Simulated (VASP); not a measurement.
# TiAs (P4/mmm) in VASP: further runs

TiAs is run at these levels: RPBE, PBEsol, PBE; tasks: single point, relaxation of cell and atoms.

Everything below comes from runs of VASP 6.6.1. Logs are shortened: lines on timing, memory, paths and dates and some standing lists are left out, and cuts for length are marked.

## Step 1: The cell of the first run

The structure is tetragonal, space group P4/mmm (No. 123). The conventional cell has a = 3.655 Å, b = 3.655 Å, c = 2.936 Å, α = 90.00°, β = 90.00°, γ = 90.00°. Ti (site symmetry 4/mmm) has 4 As at 2.58 Å and 2 Ti at 2.94 Å within 3.4 Å. As (site symmetry 4/mmm) has 4 Ti at 2.58 Å and 2 As at 2.94 Å within 3.4 Å.

## Step 2: Single point, RPBE

INCAR reads:

```
ALGO     = Normal         # electronic algorithm
EDIFF    = 1E-6           # SCF threshold, eV
ENCUT    = 500            # plane-wave cutoff, eV
GGA      = RP             # functional
GGA_COMPAT= F            
ISIF     = 2              # what is computed and relaxed
ISMEAR   = -1             # smearing method
LASPH    = T              # aspherical terms in the spheres
LCHARG   = F              # write CHGCAR
LREAL    = F              # projectors in reciprocal space
LWAVE    = F              # write WAVECAR
NBANDS   = 16             # bands
NELM     = 120            # most SCF steps
PREC     = Accurate       # precision mode
SIGMA    = 0.05           # smearing width, eV
```

KPOINTS reads:

```
k-points
0
Gamma
  8 8 9
```

POSCAR reads:

```
TiAs
1.0
    3.6546103868      0.0000000000      0.0000000000
    0.0000000000      3.6546103868      0.0000000000
    0.0000000000      0.0000000000      2.9356052504
Ti As
1 1
Direct
    0.0000000000      0.0000000000      0.0000000000
    0.5000000000      0.5000000000      0.0000000000
```

Potentials or basis: VASP PAW PBE potentials, release 64 (Ti_sv, As).

Command:

```
$ cat potpaw_PBE.64/Ti_sv/POTCAR potpaw_PBE.64/As/POTCAR > POTCAR
$ mpirun -np 1 vasp_std > vasp.out
```

OUTCAR:

```text
EDIFF = 1E-6
   ENCUT = 500
   GGA = RP
   ISIF = 2
   ISMEAR = -1
   LASPH = T
   LREAL = F
   NELM = 120
   PREC = Accurate

 ion  position               nearest neighbor table
   1  0.000  0.000  0.000-   2 2.58   2 2.58   2 2.58   2 2.58
   2  0.500  0.500  0.000-   1 2.58   1 2.58   1 2.58   1 2.58

  LATTYP: Found a simple tetragonal cell.
 ALAT       =     3.6546103868
 C/A-ratio  =     0.8032607966

  Lattice vectors:

 A1 = (   3.6546103868,   0.0000000000,   0.0000000000)
 A2 = (   0.0000000000,   3.6546103868,   0.0000000000)
 A3 = (   0.0000000000,   0.0000000000,   2.9356052504)

Analysis of symmetry for initial positions (statically):
=====================================================================
 Subroutine PRICEL returns:
 Original cell was already a primitive cell.

 Routine SETGRP: Setting up the symmetry group for a
 simple tetragonal supercell.

 Subroutine GETGRP returns: Found 16 space group operations
 (whereof 16 operations were pure point group operations)
 out of a pool of 16 trial point group operations.

The static configuration has the point symmetry D_4h.

Analysis of symmetry for dynamics (positions and initial velocities):
=====================================================================
 Subroutine PRICEL returns:
 Original cell was already a primitive cell.

 Routine SETGRP: Setting up the symmetry group for a
 simple tetragonal supercell.

 Subroutine GETGRP returns: Found 16 space group operations
 (whereof 16 operations were pure point group operations)
 out of a pool of 16 trial point group operations.

The dynamic configuration has the point symmetry D_4h.

 Subroutine INISYM returns: Found 16 space group operations
 (whereof 16 operations are pure point group operations),
 and found     1 'primitive' translations

----------------------------------------------------------------------------------------

                                     Primitive cell

  volume of cell :      39.2085

  direct lattice vectors                    reciprocal lattice vectors
     3.654610387  0.000000000  0.000000000     0.273626979  0.000000000  0.000000000
     0.000000000  3.654610387  0.000000000     0.000000000  0.273626979  0.000000000
     0.000000000  0.000000000  2.935605250     0.000000000  0.000000000  0.340645255

  length of vectors
     3.654610387  3.654610387  2.935605250     0.273626979  0.273626979  0.340645255

  position of ions in fractional coordinates (direct lattice)
     0.000000000  0.000000000  0.000000000
     0.500000000  0.500000000  0.000000000

  ion indices of the primitive-cell ions
   primitive index   ion index
                 1           1
                 2           2

----------------------------------------------------------------------------------------

 KPOINTS: k-points

Automatic generation of k-mesh.
 Grid dimensions read from file:
 generate k-points for:    8    8    9

 Generating k-lattice:

  Cartesian coordinates                     Fractional coordinates (reciprocal lattice)
     0.034203372  0.000000000  0.000000000     0.125000000  0.000000000  0.000000000
     0.000000000  0.034203372  0.000000000     0.000000000  0.125000000  0.000000000
     0.000000000  0.000000000  0.037849473     0.000000000  0.000000000  0.111111111

  Length of vectors
     0.034203372  0.034203372  0.037849473

  Shift w.r.t. Gamma in fractional coordinates (k-lattice)
     0.000000000  0.000000000  0.000000000

 Subroutine IBZKPT returns following result:
 ===========================================

 Found     75 irreducible k-points:

 Following reciprocal coordinates:
            Coordinates               Weight
  0.000000  0.000000  0.000000      1.000000
  0.125000  0.000000  0.000000      4.000000
  0.250000  0.000000  0.000000      4.000000
  0.375000  0.000000  0.000000      4.000000
  0.500000  0.000000  0.000000      2.000000
  0.125000  0.125000  0.000000      4.000000
[... 16 lines left out ...]
  0.375000  0.125000  0.111111     16.000000
  0.500000  0.125000  0.111111      8.000000
 [... further k-points ...]
   k-points           NKPTS =     75   k-points in BZ     NKDIM =     75   number of bands    NBANDS=     16
   number of dos      NEDOS =    301   number of ions     NIONS =      2
   total plane-waves  NPLWV =  18816
   dimension x,y,z NGX =    28 NGY =   28 NGZ =   24
   dimension x,y,z NGXF=    56 NGYF=   56 NGZF=   48
   ions per type =               1   1
   NGX,Y,Z   is equivalent  to a cutoff of  12.74, 12.74, 13.59 a.u.
   NGXF,Y,Z  is equivalent  to a cutoff of  25.47, 25.47, 27.18 a.u.
 SYSTEM =  unknown system
   PREC   = accura    normal or accurate (medium, high low for compatibility)
   ISTART =      0    job   : 0-new  1-cont  2-samecut
   ICHARG =      2    charge: 1-file 2-atom 10-const
   ISPIN  =      1    spin polarized calculation?
   LNONCOLLINEAR =      F non collinear calculations
   LSORBIT =      F    spin-orbit coupling
   LASPH  =      T    aspherical Exc in radial PAW
   ENCUT  =  500.0 eV  36.75 Ry    6.06 a.u.   6.66  6.66  5.35*2*pi/ulx,y,z
   NELM   =    120;   NELMIN=  2; NELMDL= -5     # of ELM steps
   EDIFF  = 0.1E-05   stopping-criterion for ELM
   LREAL  =      F    real-space projection
   EDIFFG = 0.1E-04   stopping-criterion for IOM
   NSW    =      0    number of steps for IOM
   IBRION =     -1    ionic relax: 0-MD 1-quasi-New 2-CG
   NFREE  =      0    steps in history (QN), initial steepest desc. (CG)
   ISIF   =      2    stress and relaxation
   ISYM   =      2    0-nonsym 1-usesym 2-fastsym
   POTIM  = 0.5000    time-step for ionic-motion
   TEBEG  =    0.0;   TEEND  =   0.0 temperature during run
   PSTRESS=    0.0 pullay stress
   NELECT =      17.0000    total number of electrons
   NUPDOWN=      -1.0000    fix difference up-down
   EMIN   =  10.00;   EMAX   =-10.00  energy-range for DOS
   EFERMI =   0.00;   METHOD = LEGACY
   ISMEAR =    -1;   SIGMA  =   0.05  broadening in eV -4-tet -1-fermi 0-gaus
   EFERMI_NEDOS =   21; number of points for ismear=-14 and -15
   IALGO  =     38    algorithm
   IMIX   =      4    mixing-type and parameters
     AMIX     =   0.40;   BMIX     =  1.00
     AMIX_MAG =   1.60;   BMIX_MAG =  1.00
  volume/ion in A,a.u.               =      19.60       132.30
  Fermi-wavevector in a.u.,A,eV,Ry     =   1.239076  2.341514 20.889144  1.535309
  Thomas-Fermi vector in A             =   2.373574
   LORBIT       =      0    0 simple, 1 ext, 2 COOP (PROOUT), +10 PAW based schemes
   GGA     = RP    functional components
   LHFCALC =     F    Hartree Fock is set to
   AEXX    =    0.0000 exact exchange contribution
   IVDW    =     0    specifies the selected vdW correction
   LEPSILON=     F    determine dielectric tensor
   LRPA    =     F    only Hartree local field effects (RPA)
 non-spin polarized calculation
  energy-cutoff  :      500.00
  volume of cell :       39.21
 maximum number of plane-waves:      1019
 NGX is ok and might be reduce to    28
   NGX = 13   NGY = 13   NGZ = 11

 number of electron      16.9999998 magnetization

 Free energy of the ion-electron system (eV)
  ---------------------------------------------------
  ext. energy  EPLUGINS =         0.00000000
  ---------------------------------------------------
  free energy    TOTEN  =       -12.20052666 eV

  energy without entropy =      -12.18288876  energy(sigma->0) =      -12.19170771

 E-fermi :   6.9143     XC(G=0): -10.5407

 val. band max:        6.9107677862   @ k =   0.2500   0.2500   0.3333
 cond. band min:       6.9314954026   @ k =   0.5000   0.3750   0.3333
 fundamental gap:      0.0207276164
 Fermi energy:         6.9143405413

 k-point     1 :       0.0000    0.0000    0.0000
  band No.  band energies     occupation
      1     -50.5970      2.00000
      2     -26.8566      2.00000
      3     -26.8566      2.00000
      4     -26.4919      2.00000
      5      -5.9670      2.00000
      6       5.3773      2.00000
[... 8 lines left out ...]
     15      15.0791      0.00000
     16      16.5300      0.00000

 k-point     2 :       0.1250    0.0000    0.0000
  band No.  band energies     occupation
      1     -50.5966      2.00000
      2     -26.8636      2.00000
      3     -26.8554      2.00000
      4     -26.4916      2.00000
      5      -5.8403      2.00000
      6       4.0690      2.00000
[... 8 lines left out ...]
     15      14.9900      0.00000
     16      16.4639      0.00000

 k-point     3 :       0.2500    0.0000    0.0000
  band No.  band energies     occupation
      1     -50.5958      2.00000
      2     -26.8802      2.00000
      3     -26.8523      2.00000
      4     -26.4907      2.00000
      5      -5.4998      2.00000
      6       2.4763      2.00000
[... 8 lines left out ...]
     15      15.2763      0.00000
     16      16.3408      0.00000

 k-point     4 :       0.3750    0.0000    0.0000
  band No.  band energies     occupation
      1     -50.5949      2.00000
      2     -26.8969      2.00000
      3     -26.8492      2.00000
      4     -26.4898      2.00000
      5      -5.0891      2.00000
      6       1.2334      2.00000
[... 8 lines left out ...]
     15      14.9520      0.00000
     16      16.1087      0.00000
[... 324 lines left out ...]
 k-point    22 :       0.2500    0.1250    0.1111
  band No.  band energies     occupation
      1     -50.5913      2.00000
      2     -26.8750      2.00000
      3     -26.8554      2.00000
      4     -26.5272      2.00000
      5      -5.2340      2.00000
      6       2.6639      2.00000
[... 8 lines left out ...]
     15      15.0461      0.00000
     16      15.8125      0.00000

 k-point    23 :       0.3750    0.1250    0.1111
  band No.  band energies     occupation
      1     -50.5905      2.00000
      2     -26.8914      2.00000
      3     -26.8524      2.00000
      4     -26.5262      2.00000
      5      -4.8654      2.00000
      6       1.5493      2.00000
[... 8 lines left out ...]
     15      14.0392      0.00000
     16      16.5206      0.00000

 k-point    24 :       0.5000    0.1250    0.1111
  band No.  band energies     occupation
      1     -50.5901      2.00000
      2     -26.8982      2.00000
      3     -26.8511      2.00000
      4     -26.5258      2.00000
      5      -4.6881      2.00000
      6       1.1122      2.00000
[... 8 lines left out ...]
     15      13.4864      0.00000
     16      16.5605      0.00000

 [... further k-points ...]

------------------------ aborting loop because EDIFF is reached ----------------------------------------

  FORCE on cell =-STRESS in cart. coord.  units (eV):
  Direction    XX          YY          ZZ          XY          YZ          ZX
  --------------------------------------------------------------------------------------
  -------------------------------------------------------------------------------------
  Total        0.0180905      0.0180905      0.0034309      0.0000000     -0.0000000      0.0000000
  in kB        0.7392343      0.7392343      0.1401990      0.0000000     -0.0000000      0.0000000
  external PRESSURE =       0.5395559 kB  Pullay stress =       0.0000000 kB

 VOLUME and BASIS-vectors are now :
 -----------------------------------------------------------------------------
  energy-cutoff  :      500.00
  volume of cell :       39.21
      direct lattice vectors                 reciprocal lattice vectors
     3.654610387  0.000000000  0.000000000     0.273626979  0.000000000  0.000000000
     0.000000000  3.654610387  0.000000000     0.000000000  0.273626979  0.000000000
     0.000000000  0.000000000  2.935605250     0.000000000  0.000000000  0.340645255

 POSITION                                       TOTAL-FORCE (eV/Angst)
 -----------------------------------------------------------------------------------
      0.00000      0.00000      0.00000         0.000000      0.000000      0.000000
      1.82731      1.82731      0.00000         0.000000      0.000000      0.000000
 -----------------------------------------------------------------------------------
    total drift:                               -0.000000     -0.000000     -0.000000

  FREE ENERGIE OF THE ION-ELECTRON SYSTEM (eV)
  ---------------------------------------------------
  free  energy   TOTEN  =       -12.2005266597 eV

  energy  without entropy=      -12.1828887644  energy(sigma->0) =      -12.19170771
```

It took 31 s on 1 thread of Intel Xeon 8481C, shared host; peak memory 0.18 GiB.

Results:

```
Free energy            : -12.2005 eV
Pressure               : 0.1 GPa
Band gap on the k mesh : zero (an odd number of electrons rules out a gap without spin polarisation)
```

Levels at points of the mesh, in eV from the Fermi level:
| k point | band 6 | band 7 | band 8 | band 9 | band 10 | band 11 |
| --- | --- | --- | --- | --- | --- | --- |
| (0.00, 0.00, 0.00) | -1.54 | -1.53 | -1.30 | -1.30 | 0.18 | 1.80 |
| (0.50, 0.00, 0.00) | -6.17 | -3.21 | -1.17 | 0.86 | 1.20 | 1.85 |
| (0.50, 0.50, 0.00) | -4.48 | -4.48 | -1.31 | 1.42 | 1.48 | 1.48 |

Caveat: the PAW data sets were made with another functional, which shifts forces and pressure a little; an odd number of electrons without spin polarisation forces a metal; a magnetic or distorted state may lie lower.

(Continued in part 2 of 2.)

The gap in the log of VASP goes by the Fermi energy; the results here count the filled bands.